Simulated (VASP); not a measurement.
# SrO, surface energy: which settings are enough?

SrO, slab, 24 atoms in the cell. PBE; PAW potentials Sr_sv, O (PBE set). VASP 6.6.1.

Wanted: surface energy, atoms not relaxed within 0.02 J/m²; face levels within 0.04 eV.

Crystal: SrO, Fm-3m; Face: (1 1 0); Starting cell: bulk cell relaxed first with the same functional.

Face levels: vacuum level at each face, counted from the valence top.

The series start from vacuum (Å): 12; k spacing (1/Å): 0.35; Smearing SIGMA (eV): 0.05; Cutoff ENCUT (eV): 525; SCF threshold EDIFF (eV): 1e-6; PREC: Accurate; LREAL: .FALSE.; ALGO: Normal; atomic planes: 4. Each series keeps the choices made before it, and each single choice may use up half of a tolerance. Times cover all steps of a run.

## Vacuum (Å)

| Vacuum (Å) | Surface energy, atoms not relaxed (J/m²) | Face levels, largest deviation (eV) | Time (s) |
|---|---|---|---|
| 5 | 1.256 | 0.002 | 24 |
| 7 | 1.314 | 0.006 | 26 |
| 9 | 1.319 | 0.001 | 30 |
| 12 | 1.320 | 0.004 | 37 |
| 15 | 1.319 | 0.000 | 42 |
| 20 (reference) | 1.319 | 0.000 | 49 |

Chosen: 7, the loosest value from which every tighter one stays within half of the tolerance.

## k spacing (1/Å)

| k spacing (1/Å) | Surface energy, atoms not relaxed (J/m²) | Face levels, largest deviation (eV) | Time (s) |
|---|---|---|---|
| 0.8 | 1.324 | 0.051 | 14 |
| 0.6 | 1.317 | 0.033 | 14 |
| 0.45 | 1.316 | 0.016 | 19 |
| 0.35 | 1.314 | 0.007 | 26 |
| 0.25 | 1.314 | 0.001 | 46 |
| 0.2 (reference) | 1.314 | 0.000 | 73 |

Chosen: 0.45.

## Smearing SIGMA (eV)

| Smearing SIGMA (eV) | Surface energy, atoms not relaxed (J/m²) | Face levels, largest deviation (eV) | Time (s) |
|---|---|---|---|
| 0.2 | 1.316 | 0.000 | 18 |
| 0.1 | 1.316 | 0.000 | 18 |
| 0.05 | 1.316 | 0.000 | 19 |
| 0.02 (reference) | 1.316 | 0.000 | 19 |

Chosen: 0.2.

These runs use the 4 × 3 × 1 mesh.

## Cutoff ENCUT (eV)

| Cutoff ENCUT (eV) | Surface energy, atoms not relaxed (J/m²) | Face levels, largest deviation (eV) | Time (s) |
|---|---|---|---|
| 320 | 1.334 | 0.026 | 10 |
| 400 | 1.318 | 0.002 | 13 |
| 460 | 1.316 | 0.002 | 16 |
| 525 | 1.316 | 0.001 | 18 |
| 600 | 1.316 | 0.000 | 24 |
| 725 (reference) | 1.317 | 0.000 | 29 |

Chosen: 400.

## SCF threshold EDIFF (eV)

| SCF threshold EDIFF (eV) | Surface energy, atoms not relaxed (J/m²) | Face levels, largest deviation (eV) | Time (s) |
|---|---|---|---|
| 0.001 | 1.318 | 0.002 | 11 |
| 0.0001 | 1.318 | 0.000 | 12 |
| 1e-5 | 1.318 | 0.000 | 12 |
| 1e-6 | 1.318 | 0.000 | 13 |
| 1e-7 (reference) | 1.318 | 0.000 | 14 |

Chosen: 0.001.

## PREC

| PREC | Surface energy, atoms not relaxed (J/m²) | Face levels, largest deviation (eV) | Time (s) |
|---|---|---|---|
| Accurate | 1.318 | 0.000 | 11 |
| Normal | 1.320 | 0.005 | 7.0 |

Chosen: Normal, the fastest of those that stay within half of the tolerance.

## LREAL

| LREAL | Surface energy, atoms not relaxed (J/m²) | Face levels, largest deviation (eV) | Time (s) |
|---|---|---|---|
| .FALSE. | 1.320 | 0.000 | 7.0 |
| Auto | 1.319 | 0.000 | 8.0 |

Chosen: .FALSE.; no other choice that stays within half of the tolerance saves 30 % of the time.

## ALGO

| ALGO | Surface energy, atoms not relaxed (J/m²) | Face levels, largest deviation (eV) | Time (s) |
|---|---|---|---|
| Normal | 1.320 | 0.000 | 7.0 |
| Fast | 1.319 | 0.007 | 7.5 |
| All | 1.319 | 0.004 | 8.2 |

Chosen: Normal.

## Atomic planes

| Atomic planes | Surface energy, atoms not relaxed (J/m²) | Face levels, largest deviation (eV) | Time (s) |
|---|---|---|---|
| 3 | 1.383 | 0.329 | 6.1 |
| 4 | 1.320 | 0.041 | 7.0 |
| 6 | 1.327 | 0.035 | 11 |
| 8 | 1.329 | 0.030 | 17 |
| 9 | 1.340 | 0.030 | 20 |
| 12 (reference) | 1.331 | 0.000 | 36 |

Chosen: 12; the next looser run is off by more than half of the tolerance, so convergence isn't shown beyond this value.

## All choices together

| Input | Surface energy, atoms not relaxed (J/m²) | Face levels, largest deviation (eV) | Time (s) |
|---|---|---|---|
| chosen settings | 1.331 | 0.031 | 36 |
| reference settings throughout | 1.330 | 0.000 | 1360 |

The chosen settings stay within the tolerance of the reference run, but the reference itself isn't shown to be converged in: atomic planes.

Values of the reference run: Face levels: 3.195, 3.195 eV.

## The input

INCAR.step1:
```
PREC     = Normal         # precision mode
ENCUT    = 400            # plane-wave cutoff, eV
EDIFF    = 0.001          # SCF threshold, eV
ISMEAR   = 0              # smearing method
SIGMA    = 0.2            # smearing width, eV
LREAL    = False          # projectors in reciprocal space
LASPH    = True           # aspherical terms in the spheres
ALGO     = Normal         # electronic algorithm
NELM     = 120            # most SCF steps
LWAVE    = False          # write WAVECAR
LCHARG   = False          # write CHGCAR
GGA      = PE             # functional
KPAR     = 8             
```

INCAR.step2, as INCAR.step1 but for:
```
- KPAR = 8
+ LVHAR = True
+ LVACPOTAV = True
+ LDIPOL = True
+ IDIPOL = 3
+ DIPOL = 0.5 0.5 0.5
```

KPOINTS.step1:
```
Automatic mesh
0
Gamma
  4 3 29
  0 0 0
```

KPOINTS.step2:
```
Automatic mesh
0
Gamma
  4 3 1
  0 0 0
```

POSCAR.step1:
```
SrO
1.0
    3.6797100110      0.0000000000      0.0000000000
    0.0000000000      5.2038958032      0.0000000000
    1.8398550056      2.6019479016      1.8398550056
Sr O
1 1
Direct
    0.0000000000      0.5000000000      0.0000000000
    0.0000000000      0.0000000000      0.0000000000
```

POSCAR.step2:
```
SrO
1.0
    3.6797100110      0.0000000000      0.0000000000
    0.0000000000      5.2038958032      0.0000000000
    0.0000000000      0.0000000000     27.2384050594
Sr O
12 12
Direct
    0.2500000000      0.7500000000      0.1284950419
    0.7500000000      0.2500000000      0.1960413980
    0.2500000000      0.7500000000      0.2635877539
    0.7500000000      0.2500000000      0.3311341099
    0.2500000001      0.7500000000      0.3986804660
    0.7500000001      0.2500000000      0.4662268220
    0.2500000001      0.7500000000      0.5337731780
    0.7500000001      0.2500000000      0.6013195340
    0.2500000001      0.7500000000      0.6688658901
    0.7500000001      0.2500000000      0.7364122461
    0.2500000001      0.7500000000      0.8039586020
    0.7500000002      0.2500000000      0.8715049581
    0.2500000000      0.2500000000      0.1284950419
    0.7500000000      0.7500000000      0.1960413980
    0.2500000000      0.2500000000      0.2635877539
    0.7500000000      0.7500000000      0.3311341099
    0.2500000001      0.2500000000      0.3986804660
    0.7500000001      0.7500000000      0.4662268220
    0.2500000001      0.2500000000      0.5337731780
    0.7500000001      0.7500000000      0.6013195340
    0.2500000001      0.2500000000      0.6688658901
    0.7500000001      0.7500000000      0.7364122461
    0.2500000001      0.2500000000      0.8039586020
    0.7500000002      0.7500000000      0.8715049581
```

Commands (each step's output is kept before the next begins):
```
cat potpaw_PBE.64/Sr_sv/POTCAR potpaw_PBE.64/O/POTCAR > POTCAR
cp INCAR.step1 INCAR
cp KPOINTS.step1 KPOINTS
cp POSCAR.step1 POSCAR
mpirun -np 8 vasp_std > vasp.out
rm WAVECAR CHG
cp INCAR.step2 INCAR
cp KPOINTS.step2 KPOINTS
cp POSCAR.step2 POSCAR
mpirun -np 8 vasp_std > vasp.out
```

Limits: The face is cut as in the bulk; no reconstruction is tried; the program found no field-free region and charge left in the vacuum, so the vacuum level is rough; the atoms keep their starting positions, so the number serves for convergence, not as the relaxed result.

The chosen input took VASP 6.6.1 36 s on 8 cores (AMD EPYC 9R45 (Zen 5)), a shared host.

## An input that fails: vacuum far too thin

It runs to its end, but against the unchanged starting input it is off by 1.267 J/m² in the surface energy, atoms not relaxed, 2.251 eV in the face levels.

Vacuum (Å): 12 becomes 2.
